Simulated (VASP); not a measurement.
# WAu (F-43m) in VASP: reference runs

Aim: a first look at WAu with PBE, on the cell as given.

Program: VASP 6.6.1. These are calculated values, not measurements. Logs are shortened: lines on timing, memory, paths and dates and some standing lists are left out, and cuts for length are marked.

## 1. Starting point

Symmetry: F-43m, No. 216, cubic system. The conventional cell has a = 5.496 Å, b = 5.496 Å, c = 5.496 Å, α = 90.00°, β = 90.00°, γ = 90.00°. Around W (site symmetry -43m) lie 4 Au at 2.38 Å. Around Au (site symmetry -43m) lie 4 W at 2.38 Å.

The cell was built by a generator and needn't be a form met in nature.

## 2. Single point, PBE

The input, INCAR:

```
SYSTEM = WAu
PREC     = Accurate       ! precision mode
ENCUT    = 520            ! plane-wave cutoff, eV
EDIFF    = 1E-7           ! SCF threshold, eV
ISMEAR   = -1             ! smearing method
SIGMA    = 0.05           ! smearing width, eV
LREAL    = .FALSE.        ! projectors in reciprocal space
LASPH    = .TRUE.         ! aspherical terms in the spheres
NELM     = 80             ! most SCF steps
ALGO     = Normal         ! electronic algorithm
ISIF     = 2              ! what is computed and relaxed
LWAVE    = .FALSE.        ! write WAVECAR
LCHARG   = .FALSE.        ! write CHGCAR
GGA      = PE             ! functional
NBANDS   = 20             ! bands
```

The input, KPOINTS:

```
regular mesh
0
G
  8 8 8
  0 0 0
```

The input, POSCAR:

```
WAu
1.0
    0.0000000000      2.7479792600      2.7479792600
    2.7479792600      0.0000000000      2.7479792600
    2.7479792600      2.7479792600      0.0000000000
W Au
1 1
Direct
    0.0000000000      0.0000000000      0.0000000000
    0.7500000000      0.7500000000      0.7500000000
```

Potentials or basis: VASP PAW PBE potentials, release 64 (W_sv, Au).

On the command line:

```sh
> cat potpaw_PBE.64/W_sv/POTCAR potpaw_PBE.64/Au/POTCAR > POTCAR
> mpirun -np 1 vasp_std > vasp.out
```

OUTCAR:

```text
SYSTEM = WAu
   PREC = Accurate
   ENCUT = 520
   EDIFF = 1E-7
   ISMEAR = -1
   LREAL = .FALSE.
   LASPH = .TRUE.
   NELM = 80
   ISIF = 2
   GGA = PE

 ion  position               nearest neighbor table
   1  0.000  0.000  0.000-   2 2.38   2 2.38   2 2.38   2 2.38
   2  0.750  0.750  0.750-   1 2.38   1 2.38   1 2.38   1 2.38

  LATTYP: Found a face centered cubic cell.
 ALAT       =     5.4959585200

  Lattice vectors:

 A1 = (   0.0000000000,   2.7479792600,   2.7479792600)
 A2 = (   2.7479792600,   0.0000000000,   2.7479792600)
 A3 = (   2.7479792600,   2.7479792600,   0.0000000000)

Analysis of symmetry for initial positions (statically):
=====================================================================
 Subroutine PRICEL returns:
 Original cell was already a primitive cell.

 Routine SETGRP: Setting up the symmetry group for a
 face centered cubic supercell.

 Subroutine GETGRP returns: Found 24 space group operations
 (whereof 24 operations were pure point group operations)
 out of a pool of 48 trial point group operations.

The static configuration has the point symmetry T_d .

Analysis of symmetry for dynamics (positions and initial velocities):
=====================================================================
 Subroutine PRICEL returns:
 Original cell was already a primitive cell.

 Routine SETGRP: Setting up the symmetry group for a
 face centered cubic supercell.

 Subroutine GETGRP returns: Found 24 space group operations
 (whereof 24 operations were pure point group operations)
 out of a pool of 48 trial point group operations.

The dynamic configuration has the point symmetry T_d .

 Subroutine INISYM returns: Found 24 space group operations
 (whereof 24 operations are pure point group operations),
 and found     1 'primitive' translations

----------------------------------------------------------------------------------------

                                     Primitive cell

  volume of cell :      41.5021

  direct lattice vectors                    reciprocal lattice vectors
     0.000000000  2.747979260  2.747979260    -0.181951883  0.181951883  0.181951883
     2.747979260  0.000000000  2.747979260     0.181951883 -0.181951883  0.181951883
     2.747979260  2.747979260  0.000000000     0.181951883  0.181951883 -0.181951883

  length of vectors
     3.886229539  3.886229539  3.886229539     0.315149905  0.315149905  0.315149905

  position of ions in fractional coordinates (direct lattice)
     0.000000000  0.000000000  0.000000000
     0.750000000  0.750000000  0.750000000

  ion indices of the primitive-cell ions
   primitive index   ion index
                 1           1
                 2           2

----------------------------------------------------------------------------------------

 KPOINTS: regular mesh

Automatic generation of k-mesh.
 Grid dimensions read from file:
 generate k-points for:    8    8    8

 Generating k-lattice:

  Cartesian coordinates                     Fractional coordinates (reciprocal lattice)
    -0.022743985  0.022743985  0.022743985     0.125000000  0.000000000  0.000000000
     0.022743985 -0.022743985  0.022743985     0.000000000  0.125000000  0.000000000
     0.022743985  0.022743985 -0.022743985     0.000000000  0.000000000  0.125000000

  Length of vectors
     0.039393738  0.039393738  0.039393738

  Shift w.r.t. Gamma in fractional coordinates (k-lattice)
     0.000000000  0.000000000  0.000000000

 Subroutine IBZKPT returns following result:
 ===========================================

 Found     29 irreducible k-points:

 Following reciprocal coordinates:
            Coordinates               Weight
  0.000000  0.000000  0.000000      1.000000
  0.125000  0.000000  0.000000      8.000000
  0.250000  0.000000  0.000000      8.000000
  0.375000  0.000000  0.000000      8.000000
  0.500000  0.000000  0.000000      4.000000
  0.125000  0.125000  0.000000      6.000000
[... 16 lines left out ...]
  0.500000  0.250000  0.125000     48.000000
 -0.375000  0.250000  0.125000     24.000000
 [... further k-points ...]
   k-points           NKPTS =     29   k-points in BZ     NKDIM =     29   number of bands    NBANDS=     20
   number of dos      NEDOS =    301   number of ions     NIONS =      2
   total plane-waves  NPLWV =  27000
   dimension x,y,z NGX =    30 NGY =   30 NGZ =   30
   dimension x,y,z NGXF=    60 NGYF=   60 NGZF=   60
   ions per type =               1   1
   NGX,Y,Z   is equivalent  to a cutoff of  12.83, 12.83, 12.83 a.u.
   NGXF,Y,Z  is equivalent  to a cutoff of  25.67, 25.67, 25.67 a.u.
 SYSTEM =  WAu
   PREC   = accura    normal or accurate (medium, high low for compatibility)
   ISTART =      0    job   : 0-new  1-cont  2-samecut
   ICHARG =      2    charge: 1-file 2-atom 10-const
   ISPIN  =      1    spin polarized calculation?
   LNONCOLLINEAR =      F non collinear calculations
   LSORBIT =      F    spin-orbit coupling
   LASPH  =      T    aspherical Exc in radial PAW
   ENCUT  =  520.0 eV  38.22 Ry    6.18 a.u.   7.23  7.23  7.23*2*pi/ulx,y,z
   NELM   =     80;   NELMIN=  2; NELMDL= -5     # of ELM steps
   EDIFF  = 0.1E-06   stopping-criterion for ELM
   LREAL  =      F    real-space projection
   EDIFFG = 0.1E-05   stopping-criterion for IOM
   NSW    =      0    number of steps for IOM
   IBRION =     -1    ionic relax: 0-MD 1-quasi-New 2-CG
   NFREE  =      0    steps in history (QN), initial steepest desc. (CG)
   ISIF   =      2    stress and relaxation
   ISYM   =      2    0-nonsym 1-usesym 2-fastsym
   POTIM  = 0.5000    time-step for ionic-motion
   TEBEG  =    0.0;   TEEND  =   0.0 temperature during run
   PSTRESS=    0.0 pullay stress
   NELECT =      25.0000    total number of electrons
   NUPDOWN=      -1.0000    fix difference up-down
   EMIN   =  10.00;   EMAX   =-10.00  energy-range for DOS
   EFERMI =   0.00;   METHOD = LEGACY
   ISMEAR =    -1;   SIGMA  =   0.05  broadening in eV -4-tet -1-fermi 0-gaus
   EFERMI_NEDOS =   21; number of points for ismear=-14 and -15
   IALGO  =     38    algorithm
   IMIX   =      4    mixing-type and parameters
     AMIX     =   0.40;   BMIX     =  1.00
     AMIX_MAG =   1.60;   BMIX_MAG =  1.00
  volume/ion in A,a.u.               =      20.75       140.04
  Fermi-wavevector in a.u.,A,eV,Ry     =   1.382605  2.612744 26.008842  1.911596
  Thomas-Fermi vector in A             =   2.507280
   LORBIT       =      0    0 simple, 1 ext, 2 COOP (PROOUT), +10 PAW based schemes
   GGA     = PE    functional components
   LHFCALC =     F    Hartree Fock is set to
   AEXX    =    0.0000 exact exchange contribution
   IVDW    =     0    specifies the selected vdW correction
   LEPSILON=     F    determine dielectric tensor
   LRPA    =     F    only Hartree local field effects (RPA)
 non-spin polarized calculation
  energy-cutoff  :      520.00
  volume of cell :       41.50
 maximum number of plane-waves:      1139
 NGX is ok and might be reduce to    30
   NGX = 15   NGY = 15   NGZ = 15

 number of electron      25.0000000 magnetization

 Free energy of the ion-electron system (eV)
  ---------------------------------------------------
  ext. energy  EPLUGINS =         0.00000000
  ---------------------------------------------------
  free energy    TOTEN  =       -11.64331393 eV

  energy without entropy =      -11.62703428  energy(sigma->0) =      -11.63517411

 E-fermi :   7.6052     XC(G=0): -11.5418

 val. band max:        7.5707026577   @ k =  -0.3750   0.2500   0.1250
 cond. band min:       7.6633728051   @ k =   0.3750   0.2500   0.0000
 fundamental gap:      0.0926701474
 Fermi energy:         7.6051679213

 k-point     1 :       0.0000    0.0000    0.0000
  band No.  band energies     occupation
      1     -66.4358      2.00000
      2     -30.7430      2.00000
      3     -30.7430      2.00000
      4     -30.7430      2.00000
      5      -0.8951      2.00000
      6       0.9328      2.00000
[... 12 lines left out ...]
     19      19.3828      0.00000
     20      19.4529      0.00000

 k-point     2 :       0.1250    0.0000    0.0000
  band No.  band energies     occupation
      1     -66.4353      2.00000
      2     -30.7468      2.00000
      3     -30.7424      2.00000
      4     -30.7424      2.00000
      5      -0.6152      2.00000
      6       0.8403      2.00000
[... 12 lines left out ...]
     19      19.4931      0.00000
     20      19.6484      0.00000

 k-point     3 :       0.2500    0.0000    0.0000
  band No.  band energies     occupation
      1     -66.4342      2.00000
      2     -30.7561      2.00000
      3     -30.7410      2.00000
      4     -30.7410      2.00000
      5       0.0773      2.00000
      6       0.7948      2.00000
[... 12 lines left out ...]
     19      18.4763      0.00000
     20      20.3408      0.00000

 k-point     4 :       0.3750    0.0000    0.0000
  band No.  band energies     occupation
      1     -66.4332      2.00000
      2     -30.7652      2.00000
      3     -30.7396      2.00000
      4     -30.7396      2.00000
      5       0.5198      2.00000
      6       0.9073      2.00000
[... 12 lines left out ...]
     19      17.1896      0.00000
     20      21.6037      0.00000

 k-point     5 :       0.5000    0.0000    0.0000
  band No.  band energies     occupation
      1     -66.4327      2.00000
      2     -30.7690      2.00000
      3     -30.7390      2.00000
      4     -30.7390      2.00000
      5       0.5570      2.00000
      6       1.1030      2.00000
[... 12 lines left out ...]
     19      16.6849      0.00000
     20      22.0789      0.00000
[... 353 lines left out ...]
      6       0.6346      2.00000
[... 12 lines left out ...]
     19      18.0284      0.00000
     20      19.0035      0.00000

 k-point    22 :       0.3750    0.2500    0.1250
  band No.  band energies     occupation
      1     -66.4334      2.00000
      2     -30.7618      2.00000
      3     -30.7415      2.00000
      4     -30.7396      2.00000
      5       0.4071      2.00000
      6       0.6663      2.00000
[... 12 lines left out ...]
     19      18.2348      0.00000
     20      19.4310      0.00000

 k-point    23 :       0.5000    0.2500    0.1250
  band No.  band energies     occupation
      1     -66.4326      2.00000
      2     -30.7658      2.00000
      3     -30.7437      2.00000
      4     -30.7383      2.00000
      5       0.4960      2.00000
      6       0.6471      2.00000
[... 12 lines left out ...]
     19      18.2218      0.00000
     20      20.9013      0.00000

 k-point    24 :      -0.3750    0.2500    0.1250
  band No.  band energies     occupation
      1     -66.4322      2.00000
      2     -30.7670      2.00000
      3     -30.7451      2.00000
      4     -30.7377      2.00000
      5       0.4743      2.00000
      6       0.6812      2.00000
[... 12 lines left out ...]
     19      18.1647      0.00000
     20      22.0255      0.00000

 [... further k-points ...]

------------------------ aborting loop because EDIFF is reached ----------------------------------------

  FORCE on cell =-STRESS in cart. coord.  units (eV):
  Direction    XX          YY          ZZ          XY          YZ          ZX
  --------------------------------------------------------------------------------------
  -------------------------------------------------------------------------------------
  Total        8.5750721      8.5750721      8.5750721      0.0000000     -0.0000000      0.0000000
  in kB      331.0381271    331.0381271    331.0381271      0.0000000     -0.0000000      0.0000000
  external PRESSURE =     331.0381271 kB  Pullay stress =       0.0000000 kB

 VOLUME and BASIS-vectors are now :
 -----------------------------------------------------------------------------
  energy-cutoff  :      520.00
  volume of cell :       41.50
      direct lattice vectors                 reciprocal lattice vectors
     0.000000000  2.747979260  2.747979260    -0.181951883  0.181951883  0.181951883
     2.747979260  0.000000000  2.747979260     0.181951883 -0.181951883  0.181951883
     2.747979260  2.747979260  0.000000000     0.181951883  0.181951883 -0.181951883

 POSITION                                       TOTAL-FORCE (eV/Angst)
 -----------------------------------------------------------------------------------
      0.00000      0.00000      0.00000        -0.000000     -0.000000     -0.000000
      4.12197      4.12197      4.12197         0.000000      0.000000      0.000000
 -----------------------------------------------------------------------------------
    total drift:                                0.000001      0.000001      0.000001

  FREE ENERGIE OF THE ION-ELECTRON SYSTEM (eV)
  ---------------------------------------------------
  free  energy   TOTEN  =       -11.6433139294 eV

  energy  without entropy=      -11.6270342842  energy(sigma->0) =      -11.63517411
```

Wall time 28 s (1 thread of Intel Xeon Platinum 8259CL at 2.50GHz (Skylake/Cascade Lake), shared host); peak memory 0.18 GiB.

What came out:

```
Free energy            : -11.6433 eV
Pressure               : 33.1 GPa
Band gap on the k mesh : none (metal or under the smearing width)
```

Levels at points of the mesh, in eV from the Fermi level:
| k point | band 11 | band 12 | band 13 | band 14 | band 15 | band 16 |
| --- | --- | --- | --- | --- | --- | --- |
| (0.00, 0.00, 0.00) | -0.86 | -0.86 | -0.86 | 2.13 | 2.13 | 9.20 |
| (0.50, 0.00, 0.00) | -2.21 | -0.21 | -0.21 | 1.82 | 1.82 | 2.61 |
| (0.50, 0.50, 0.00) | -3.20 | 0.38 | 1.48 | 1.98 | 1.98 | 3.67 |

Caveat: the pressure on the cell as given is tens of GPa. Spin-orbit coupling is left out, which matters for the levels of Au, W.
